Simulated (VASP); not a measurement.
# TiPd (F-43m) in VASP: notebook

The runs below take TiPd through single point, with PBEsol.

Program: VASP 6.6.1. These are calculated values, not measurements. Logs are shortened: lines on timing, memory, paths and dates and some standing lists are left out, and cuts for length are marked.

### Step 1. The cell of the first run

Symmetry: F-43m, No. 216, cubic system. The conventional cell has a = 5.598 Å, b = 5.598 Å, c = 5.598 Å, α = 90.00°, β = 90.00°, γ = 90.00°. Ti (site symmetry -43m) has 4 Pd at 2.42 Å within 3.2 Å. Pd (site symmetry -43m) has 4 Ti at 2.42 Å within 3.2 Å.

### Step 2. Single point, PBEsol

The input, INCAR:

```
SYSTEM = TiPd
  PREC = Accurate
  ENCUT = 500
  EDIFF = 1E-6
  ISMEAR = 1
  SIGMA = 0.1
  LREAL = .False.
  LASPH = .True.
  NELM = 120
  ALGO = Normal
  ISIF = 2
  LWAVE = .False.
  LCHARG = .False.
  GGA = PS
  NBANDS = 18
  GGA_COMPAT = .False.
```

The input, KPOINTS:

```
Automatic mesh
0
Gamma
  13 13 13
  0 0 0
```

The input, POSCAR:

```
TiPd
1.0
    0.0000000000      2.7990737545      2.7990737545
    2.7990737545      0.0000000000      2.7990737545
    2.7990737545      2.7990737545      0.0000000000
Ti Pd
1 1
Direct
    0.0000000000      0.0000000000      0.0000000000
    0.2500000000      0.2500000000      0.2500000000
```

Potentials or basis: VASP PAW PBE potentials, release 64 (Ti_sv, Pd).

Run with:

```sh
$ cat potpaw_PBE.64/Ti_sv/POTCAR potpaw_PBE.64/Pd/POTCAR > POTCAR
$ mpirun -np 1 vasp_std > vasp.out
```

OUTCAR:

```text
SYSTEM = TiPd
   PREC = Accurate
   ENCUT = 500
   EDIFF = 1E-6
   ISMEAR = 1
   LREAL = .False.
   LASPH = .True.
   NELM = 120
   ISIF = 2
   GGA = PS

 ion  position               nearest neighbor table
   1  0.000  0.000  0.000-   2 2.42   2 2.42   2 2.42   2 2.42
   2  0.250  0.250  0.250-   1 2.42   1 2.42   1 2.42   1 2.42

  LATTYP: Found a face centered cubic cell.
 ALAT       =     5.5981475090

  Lattice vectors:

 A1 = (   0.0000000000,   2.7990737545,   2.7990737545)
 A2 = (   2.7990737545,   0.0000000000,   2.7990737545)
 A3 = (   2.7990737545,   2.7990737545,   0.0000000000)

Analysis of symmetry for initial positions (statically):
=====================================================================
 Subroutine PRICEL returns:
 Original cell was already a primitive cell.

 Routine SETGRP: Setting up the symmetry group for a
 face centered cubic supercell.

 Subroutine GETGRP returns: Found 24 space group operations
 (whereof 24 operations were pure point group operations)
 out of a pool of 48 trial point group operations.

The static configuration has the point symmetry T_d .

Analysis of symmetry for dynamics (positions and initial velocities):
=====================================================================
 Subroutine PRICEL returns:
 Original cell was already a primitive cell.

 Routine SETGRP: Setting up the symmetry group for a
 face centered cubic supercell.

 Subroutine GETGRP returns: Found 24 space group operations
 (whereof 24 operations were pure point group operations)
 out of a pool of 48 trial point group operations.

The dynamic configuration has the point symmetry T_d .

 Subroutine INISYM returns: Found 24 space group operations
 (whereof 24 operations are pure point group operations),
 and found     1 'primitive' translations

----------------------------------------------------------------------------------------

                                     Primitive cell

  volume of cell :      43.8604

  direct lattice vectors                    reciprocal lattice vectors
     0.000000000  2.799073755  2.799073755    -0.178630520  0.178630520  0.178630520
     2.799073755  0.000000000  2.799073755     0.178630520 -0.178630520  0.178630520
     2.799073755  2.799073755  0.000000000     0.178630520  0.178630520 -0.178630520

  length of vectors
     3.958488066  3.958488066  3.958488066     0.309397136  0.309397136  0.309397136

  position of ions in fractional coordinates (direct lattice)
     0.000000000  0.000000000  0.000000000
     0.250000000  0.250000000  0.250000000

  ion indices of the primitive-cell ions
   primitive index   ion index
                 1           1
                 2           2

----------------------------------------------------------------------------------------

 KPOINTS: Automatic mesh

Automatic generation of k-mesh.
 Grid dimensions read from file:
 generate k-points for:   13   13   13

 Generating k-lattice:

  Cartesian coordinates                     Fractional coordinates (reciprocal lattice)
    -0.013740809  0.013740809  0.013740809     0.076923077  0.000000000  0.000000000
     0.013740809 -0.013740809  0.013740809     0.000000000  0.076923077  0.000000000
     0.013740809  0.013740809 -0.013740809     0.000000000  0.000000000  0.076923077

  Length of vectors
     0.023799780  0.023799780  0.023799780

  Shift w.r.t. Gamma in fractional coordinates (k-lattice)
     0.000000000  0.000000000  0.000000000

 Subroutine IBZKPT returns following result:
 ===========================================

 Found     84 irreducible k-points:

 Following reciprocal coordinates:
            Coordinates               Weight
  0.000000  0.000000  0.000000      1.000000
  0.076923  0.000000  0.000000      8.000000
  0.153846  0.000000  0.000000      8.000000
  0.230769  0.000000  0.000000      8.000000
  0.307692  0.000000  0.000000      8.000000
  0.384615  0.000000  0.000000      8.000000
[... 16 lines left out ...]
  0.384615  0.153846  0.000000     24.000000
  0.461538  0.153846  0.000000     24.000000
 [... further k-points ...]
   k-points           NKPTS =     84   k-points in BZ     NKDIM =     84   number of bands    NBANDS=     18
   number of dos      NEDOS =    301   number of ions     NIONS =      2
   total plane-waves  NPLWV =  27000
   dimension x,y,z NGX =    30 NGY =   30 NGZ =   30
   dimension x,y,z NGXF=    60 NGYF=   60 NGZF=   60
   ions per type =               1   1
   NGX,Y,Z   is equivalent  to a cutoff of  12.60, 12.60, 12.60 a.u.
   NGXF,Y,Z  is equivalent  to a cutoff of  25.20, 25.20, 25.20 a.u.
 SYSTEM =  TiPd
   PREC   = accura    normal or accurate (medium, high low for compatibility)
   ISTART =      0    job   : 0-new  1-cont  2-samecut
   ICHARG =      2    charge: 1-file 2-atom 10-const
   ISPIN  =      1    spin polarized calculation?
   LNONCOLLINEAR =      F non collinear calculations
   LSORBIT =      F    spin-orbit coupling
   LASPH  =      T    aspherical Exc in radial PAW
   ENCUT  =  500.0 eV  36.75 Ry    6.06 a.u.   7.22  7.22  7.22*2*pi/ulx,y,z
   NELM   =    120;   NELMIN=  2; NELMDL= -5     # of ELM steps
   EDIFF  = 0.1E-05   stopping-criterion for ELM
   LREAL  =      F    real-space projection
   EDIFFG = 0.1E-04   stopping-criterion for IOM
   NSW    =      0    number of steps for IOM
   IBRION =     -1    ionic relax: 0-MD 1-quasi-New 2-CG
   NFREE  =      0    steps in history (QN), initial steepest desc. (CG)
   ISIF   =      2    stress and relaxation
   ISYM   =      2    0-nonsym 1-usesym 2-fastsym
   POTIM  = 0.5000    time-step for ionic-motion
   TEBEG  =    0.0;   TEEND  =   0.0 temperature during run
   PSTRESS=    0.0 pullay stress
   NELECT =      22.0000    total number of electrons
   NUPDOWN=      -1.0000    fix difference up-down
   EMIN   =  10.00;   EMAX   =-10.00  energy-range for DOS
   EFERMI =   0.00;   METHOD = LEGACY
   ISMEAR =     1;   SIGMA  =   0.10  broadening in eV -4-tet -1-fermi 0-gaus
   EFERMI_NEDOS =   21; number of points for ismear=-14 and -15
   IALGO  =     38    algorithm
   IMIX   =      4    mixing-type and parameters
     AMIX     =   0.40;   BMIX     =  1.00
     AMIX_MAG =   1.60;   BMIX_MAG =  1.00
  volume/ion in A,a.u.               =      21.93       147.99
  Fermi-wavevector in a.u.,A,eV,Ry     =   1.300743  2.458047 23.020125  1.691931
  Thomas-Fermi vector in A             =   2.431922
   LORBIT       =      0    0 simple, 1 ext, 2 COOP (PROOUT), +10 PAW based schemes
   GGA     = PS    functional components
   LHFCALC =     F    Hartree Fock is set to
   AEXX    =    0.0000 exact exchange contribution
   IVDW    =     0    specifies the selected vdW correction
   LEPSILON=     F    determine dielectric tensor
   LRPA    =     F    only Hartree local field effects (RPA)
 non-spin polarized calculation
 Methfessel and Paxton  Order N= 1 SIGMA  =   0.10
  energy-cutoff  :      500.00
  volume of cell :       43.86
 maximum number of plane-waves:      1139
 NGX is ok and might be reduce to    30
   NGX = 15   NGY = 15   NGZ = 15

 number of electron      22.0000002 magnetization

 Free energy of the ion-electron system (eV)
  ---------------------------------------------------
  ext. energy  EPLUGINS =         0.00000000
  ---------------------------------------------------
  free energy    TOTEN  =       -13.31637817 eV

  energy without entropy =      -13.31825998  energy(sigma->0) =      -13.31700544

 E-fermi :   6.0360     XC(G=0): -10.5424

 val. band max:        6.0327687724   @ k =   0.0769   0.0000   0.0000
 cond. band min:       6.0755075070   @ k =  -0.3077   0.4615   0.2308
 fundamental gap:      0.0427387346
 Fermi energy:         6.0359550733

 k-point     1 :       0.0000    0.0000    0.0000
  band No.  band energies     occupation
      1     -51.4520      2.00000
      2     -27.8052      2.00000
      3     -27.8052      2.00000
      4     -27.8052      2.00000
      5       0.2333      2.00000
      6       1.8200      2.00000
[... 10 lines left out ...]
     17      17.3841      0.00000
     18      17.3841      0.00000

 k-point     2 :       0.0769    0.0000    0.0000
  band No.  band energies     occupation
      1     -51.4518      2.00000
      2     -27.8061      2.00000
      3     -27.8050      2.00000
      4     -27.8050      2.00000
      5       0.3304      2.00000
      6       1.7696      2.00000
[... 10 lines left out ...]
     17      16.8956      0.00000
     18      16.9763      0.00000

 k-point     3 :       0.1538    0.0000    0.0000
  band No.  band energies     occupation
      1     -51.4512      2.00000
      2     -27.8086      2.00000
      3     -27.8049      2.00000
      4     -27.8049      2.00000
      5       0.6087      2.00000
      6       1.7134      2.00000
[... 10 lines left out ...]
     17      16.2416      0.00000
     18      16.2946      0.00000

 k-point     4 :       0.2308    0.0000    0.0000
  band No.  band energies     occupation
      1     -51.4505      2.00000
      2     -27.8122      2.00000
      3     -27.8046      2.00000
      4     -27.8046      2.00000
      5       1.0127      2.00000
      6       1.6932      2.00000
[... 10 lines left out ...]
     17      15.6202      0.00000
     18      15.6202      0.00000

 k-point     5 :       0.3077    0.0000    0.0000
  band No.  band energies     occupation
      1     -51.4496      2.00000
      2     -27.8160      2.00000
      3     -27.8043      2.00000
      4     -27.8043      2.00000
      5       1.3658      2.00000
      6       1.7146      2.00000
[... 10 lines left out ...]
     17      15.0788      0.00000
     18      15.0788      0.00000

 k-point     6 :       0.3846    0.0000    0.0000
  band No.  band energies     occupation
      1     -51.4489      2.00000
      2     -27.8192      2.00000
      3     -27.8040      2.00000
      4     -27.8040      2.00000
      5       1.5003      2.00000
      6       1.7697      2.00000
[... 10 lines left out ...]
     17      14.6714      0.00000
     18      14.6714      0.00000

 k-point     7 :       0.4615    0.0000    0.0000
  band No.  band energies     occupation
      1     -51.4486      2.00000
      2     -27.8209      2.00000
      3     -27.8039      2.00000
      4     -27.8039      2.00000
      5       1.5307      2.00000
      6       1.8309      2.00000
[... 10 lines left out ...]
     17      14.4509      0.00000
     18      14.4509      0.00000

 k-point     8 :       0.0769    0.0769    0.0000
  band No.  band energies     occupation
      1     -51.4517      2.00000
      2     -27.8064      2.00000
      3     -27.8050      2.00000
      4     -27.8050      2.00000
      5       0.3632      2.00000
      6       1.6901      2.00000
[... 10 lines left out ...]
     17      16.1227      0.00000
     18      16.2587      0.00000
[... 229 lines left out ...]
     17      15.2263      0.00000
     18      17.0581      0.00000

 k-point    20 :       0.1538    0.1538    0.0000
  band No.  band energies     occupation
      1     -51.4510      2.00000
      2     -27.8098      2.00000
      3     -27.8048      2.00000
      4     -27.8048      2.00000
      5       0.7423      2.00000
      6       1.5201      2.00000
[... 10 lines left out ...]
     17      14.6169      0.00000
     18      15.5852      0.00000

 k-point    21 :       0.2308    0.1538    0.0000
  band No.  band energies     occupation
      1     -51.4504      2.00000
      2     -27.8123      2.00000
      3     -27.8047      2.00000
      4     -27.8046      2.00000
      5       1.0542      2.00000
      6       1.4658      2.00000
[... 10 lines left out ...]
     17      13.9405      0.00000
     18      15.3201      0.00000

 k-point    22 :       0.3077    0.1538    0.0000
  band No.  band energies     occupation
      1     -51.4497      2.00000
      2     -27.8152      2.00000
      3     -27.8050      2.00000
      4     -27.8043      2.00000
      5       1.3633      2.00000
      6       1.4856      2.00000
[... 10 lines left out ...]
     17      13.4228      0.00000
     18      14.4523      0.00000

 k-point    23 :       0.3846    0.1538    0.0000
  band No.  band energies     occupation
      1     -51.4489      2.00000
      2     -27.8177      2.00000
      3     -27.8054      2.00000
      4     -27.8040      2.00000
      5       1.4504      2.00000
      6       1.5624      2.00000
[... 10 lines left out ...]
     17      13.1153      0.00000
     18      13.6489      0.00000

 k-point    24 :       0.4615    0.1538    0.0000
  band No.  band energies     occupation
      1     -51.4484      2.00000
      2     -27.8194      2.00000
      3     -27.8060      2.00000
      4     -27.8038      2.00000
      5       1.4832      2.00000
      6       1.6067      2.00000
[... 10 lines left out ...]
     17      12.9768      0.00000
     18      13.0674      0.00000

 [... further k-points ...]

------------------------ aborting loop because EDIFF is reached ----------------------------------------

  FORCE on cell =-STRESS in cart. coord.  units (eV):
  Direction    XX          YY          ZZ          XY          YZ          ZX
  --------------------------------------------------------------------------------------
  -------------------------------------------------------------------------------------
  Total       -0.0003222     -0.0003222     -0.0003222     -0.0000000      0.0000000      0.0000000
  in kB       -0.0117714     -0.0117714     -0.0117714     -0.0000000      0.0000000      0.0000000
  external PRESSURE =      -0.0117714 kB  Pullay stress =       0.0000000 kB

 VOLUME and BASIS-vectors are now :
 -----------------------------------------------------------------------------
  energy-cutoff  :      500.00
  volume of cell :       43.86
      direct lattice vectors                 reciprocal lattice vectors
     0.000000000  2.799073755  2.799073755    -0.178630520  0.178630520  0.178630520
     2.799073755  0.000000000  2.799073755     0.178630520 -0.178630520  0.178630520
     2.799073755  2.799073755  0.000000000     0.178630520  0.178630520 -0.178630520

 POSITION                                       TOTAL-FORCE (eV/Angst)
 -----------------------------------------------------------------------------------
      0.00000      0.00000      0.00000        -0.000000     -0.000000     -0.000000
      1.39954      1.39954      1.39954         0.000000      0.000000      0.000000
 -----------------------------------------------------------------------------------
    total drift:                                0.000001      0.000001      0.000001

  FREE ENERGIE OF THE ION-ELECTRON SYSTEM (eV)
  ---------------------------------------------------
  free  energy   TOTEN  =       -13.3163781676 eV

  energy  without entropy=      -13.3182599815  energy(sigma->0) =      -13.31700544
```

Run time: 91 s. Hardware: 1 thread of Intel Xeon 8481C, shared host; peak memory 0.21 GiB.

What came out:

```yaml
Free_energy: -13.3164 eV
Pressure: 0.0 GPa
Band_gap_on_the_k_mesh: zero (bands 11 and 12 overlap by 0.03 eV)
```

Caveat: the PAW data sets were made with another functional, which shifts forces and pressure a little.

### Step 3. Single point, PBEsol

This run uses another cell than the first one, of 21.71 Å³/atom.

The input, INCAR:

```
SYSTEM = TiPd
  ALGO = Normal
  EDIFF = 1E-6
  ENCUT = 500
  GGA = PS
  GGA_COMPAT = .False.
  ISIF = 2
  ISMEAR = 1
  LASPH = .True.
  LCHARG = .True.
  LELF = .True.
  LREAL = .False.
  LVHAR = .True.
  LWAVE = .False.
  NBANDS = 18
  NELM = 120
  PREC = Accurate
  SIGMA = 0.1
```

The input, KPOINTS:

```
k-points
0
Gamma
  13 13 13
  0 0 0
```

The input, POSCAR:

```
TiPd
1.0
    0.0000000000      2.7897122339      2.7897122339
    2.7897122339      0.0000000000      2.7897122339
    2.7897122339      2.7897122339      0.0000000000
Ti Pd
1 1
Direct
    0.0000000000      0.0000000000      0.0000000000
    0.2500000000      0.2500000000      0.2500000000
```

Potentials or basis: VASP PAW PBE potentials, release 64 (Ti_sv, Pd).

Run with:

```sh
$ cat potpaw_PBE.64/Ti_sv/POTCAR potpaw_PBE.64/Pd/POTCAR > POTCAR
$ mpirun -np 1 vasp_std > vasp.out
```

It took 47 s on 1 thread of Intel Xeon (Emerald Rapids), shared host; peak memory 0.21 GiB.

The run converged. Its results:

```
Free energy            : -13.3149 eV
Pressure               : 1.0 GPa
Band gap on the k mesh : zero (bands 11 and 12 overlap by 0.03 eV)
```

Levels at points of the mesh, in eV from the Fermi level:
| k point | band 8 | band 9 | band 10 | band 11 | band 12 | band 13 | band 14 | band 15 |
| --- | --- | --- | --- | --- | --- | --- | --- | --- |
| (0.00, 0.00, 0.00) | -4.13 | -4.13 | -4.13 | 0.07 | 0.07 | 0.07 | 1.66 | 1.66 |

Caveat: the PAW data sets were made with another functional, which shifts forces and pressure a little.

The gap in the log of VASP goes by the Fermi energy; the results here count the filled bands.